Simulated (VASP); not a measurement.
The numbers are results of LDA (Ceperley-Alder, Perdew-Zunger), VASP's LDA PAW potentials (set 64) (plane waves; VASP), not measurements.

VASP ran on this input.

### KPOINTS
```
Automatic mesh
0
Gamma
3 3 3
0 0 0
```

POSCAR:
```
RuCl3
12.0050
  0.5000000000   0.0000000000   0.0000000000
 -0.2500000000   0.4330127447   0.0000000000
  0.0000000000   0.0000000000   0.4614693878
Cl Ru
6 2
Direct
  0.3100000000   0.0000000000   0.2500000000
  0.3100000000   0.3100000000   0.7500000000
  0.0000000000   0.3100000000   0.2500000000
  0.6900000000   0.0000000000   0.7500000000
  0.6900000000   0.6900000000   0.2500000000
  0.0000000000   0.6900000000   0.7500000000
  0.0000000000   0.0000000000   0.0000000000
  0.0000000000   0.0000000000   0.5000000000
```

**INCAR**
```
# general
SYSTEM =RuCl3
PREC   =Accurate
ENCUT  =300   # plane-wave cut-off (eV)
LREAL  =F   # projection in real space or not
LASPH  =T   # aspherical one-centre terms

# electronic loop
EDIFF  =1E-6
NELM   =100   # most electronic steps
ALGO   =Normal   # blocked Davidson
LMAXMIX=4   # l cut-off of mixed one-centre charges

# smearing
ISMEAR =-1   # Fermi-Dirac
SIGMA  =0.1

# ions
ISIF   =2

# output
LWAVE  =F
LCHARG =F
```

POTCAR, in this order: Cl Ru_pv (LDA.64 set). Program: vasp_std.

Output of the run:

**OUTCAR**
```
 ion  position               nearest neighbor table
   1  0.310  0.000  0.250-   7 2.32   8 2.32
   2  0.310  0.310  0.750-   7 2.32   8 2.32
   3  0.000  0.310  0.250-   7 2.32   8 2.32
   4  0.690  0.000  0.750-   7 2.32   8 2.32
   5  0.690  0.690  0.250-   7 2.32   8 2.32
   6  0.000  0.690  0.750-   7 2.32   8 2.32
   7  0.000  0.000  0.000-   1 2.32   4 2.32   3 2.32   2 2.32   5 2.32   6 2.32   8 2.77   8 2.77
  LATTYP: Found a hexagonal cell.
 ALAT       =     6.0025000000
 C/A-ratio  =     0.9229387755
 Subroutine PRICEL returns:
 Original cell was already a primitive cell.
 Subroutine GETGRP returns: Found 24 space group operations
The static configuration has the point symmetry D_3d.
 The point group associated with its full space group is D_6h.
The dynamic configuration has the point symmetry D_3d.
 Subroutine INISYM returns: Found 24 space group operations
 Subroutine IBZKPT returns following result:
 Found      6 irreducible k-points:

 Following reciprocal coordinates:
            Coordinates               Weight
  0.000000  0.000000  0.000000      1.000000
  0.333333 -0.000000  0.000000      6.000000
  0.333333  0.333333  0.000000      2.000000
  0.000000  0.000000  0.333333      2.000000
  0.333333 -0.000000  0.333333     12.000000
  0.333333  0.333333  0.333333      4.000000
   k-points           NKPTS =      6   k-points in BZ     NKDIM =      6   number of bands    NBANDS=     42
   number of dos      NEDOS =    301   number of ions     NIONS =      8
   total plane-waves  NPLWV =  41472
   dimension x,y,z NGX =    36 NGY =   36 NGZ =   32
   dimension x,y,z NGXF=    72 NGYF=   72 NGZF=   64
   ions per type =               6   2
   PREC   = accura    normal or accurate (medium, high low for compatibility)
   ISTART =      0    job   : 0-new  1-cont  2-samecut
   ICHARG =      2    charge: 1-file 2-atom 10-const
   ISPIN  =      1    spin polarized calculation?
   LNONCOLLINEAR =      F non collinear calculations
...
```

**OSZICAR**
```
       N       E                     dE             d eps       ncg     rms          rms(c)
DAV:   1     0.457891455360E+03    0.45789E+03   -0.28196E+04   584   0.100E+03
DAV:   2    -0.112309317411E+02   -0.46912E+03   -0.45734E+03   634   0.298E+02
DAV:   3    -0.409687611517E+02   -0.29738E+02   -0.29391E+02   568   0.762E+01
DAV:   4    -0.415582049969E+02   -0.58944E+00   -0.58857E+00   560   0.116E+01
DAV:   5    -0.415767331208E+02   -0.18528E-01   -0.18525E-01   646   0.184E+00    0.308E+01
DAV:   6    -0.401310083708E+02    0.14457E+01   -0.10574E+01   570   0.225E+01    0.152E+01
DAV:   7    -0.397193802512E+02    0.41163E+00   -0.37240E+00   558   0.153E+01    0.988E+00
DAV:   8    -0.395504499045E+02    0.16893E+00   -0.41400E-01   534   0.438E+00    0.157E+00
DAV:   9    -0.395463782118E+02    0.40717E-02   -0.38363E-02   564   0.103E+00    0.660E-01
DAV:  10    -0.395456304230E+02    0.74779E-03   -0.79047E-03   526   0.509E-01    0.106E-01
DAV:  11    -0.395455939039E+02    0.36519E-04   -0.50696E-04   548   0.148E-01    0.521E-02
DAV:  12    -0.395455945413E+02   -0.63739E-06   -0.38506E-05   552   0.349E-02    0.416E-02
DAV:  13    -0.395455959515E+02   -0.14102E-05   -0.11065E-05   566   0.202E-02    0.127E-02
DAV:  14    -0.395455954103E+02    0.54121E-06   -0.23199E-06   350   0.981E-03
   1 F= -.39545595E+02 E0= -.39444932E+02  d E =-.201327E+00
```

OUTCAR:
```
------------------------ aborting loop because EDIFF is reached ----------------------------------------
  FORCE on cell =-STRESS in cart. coord.  units (eV):
  Direction    XX          YY          ZZ          XY          YZ          ZX
  --------------------------------------------------------------------------------------
  Total       -1.4920433     -1.4920436      0.2284107      0.0000000      0.0000000      0.0000000
  in kB      -13.8290368    -13.8290396      2.1170300      0.0000000      0.0000000      0.0000000
  external PRESSURE =      -8.5136821 kB  Pullay stress =       0.0000000 kB
  volume of cell :      172.86
      direct lattice vectors                 reciprocal lattice vectors
     6.002500000  0.000000000  0.000000000     0.166597251  0.096184958  0.000000000
    -3.001250000  5.198318000  0.000000000     0.000000000  0.192369917  0.000000000
     0.000000000  0.000000000  5.539940000     0.000000000  0.000000000  0.180507370
 POSITION                                       TOTAL-FORCE (eV/Angst)
 -----------------------------------------------------------------------------------
      1.86078      0.00000      1.38498        -0.016106      0.000000      0.000000
      0.93039      1.61148      4.15495        -0.008053     -0.013948     -0.000000
     -0.93039      1.61148      1.38498         0.008053     -0.013948      0.000000
      4.14172      0.00000      4.15495         0.016106      0.000000     -0.000000
      2.07086      3.58684      1.38498         0.008053      0.013948      0.000000
     -2.07086      3.58684      4.15495        -0.008053      0.013948     -0.000000
      0.00000      0.00000      0.00000        -0.000000      0.000000      0.000000
      0.00000      0.00000      2.76997        -0.000000      0.000000      0.000000
 -----------------------------------------------------------------------------------
    total drift:                               -0.000000      0.000000     -0.000000
  FREE ENERGIE OF THE ION-ELECTRON SYSTEM (eV)
  ---------------------------------------------------
  free  energy   TOTEN  =       -39.5455954103 eV

  energy  without entropy=      -39.3442680835  energy(sigma->0) =      -39.44493175
```
(Selected blocks of OUTCAR.)

At this cut-off the stress carries a Pulay error, which pulls relaxed volumes low.

The structure comes from a measured RuCl3 entry of the Crystallography Open Database, whose conditions weren't checked. It is the polymorph with chains of face-sharing octahedra (β type), not the layered α-RuCl3. The measured lattice was scaled by 0.98, which makes the volume 5.9 % smaller, and the cell was not relaxed at this level. The run has no spin polarisation or spin–orbit coupling, so magnetic states were not tried. The k-mesh is coarse (spacing up to 0.40 per Å, 2π included), so the numbers may not be converged in it.
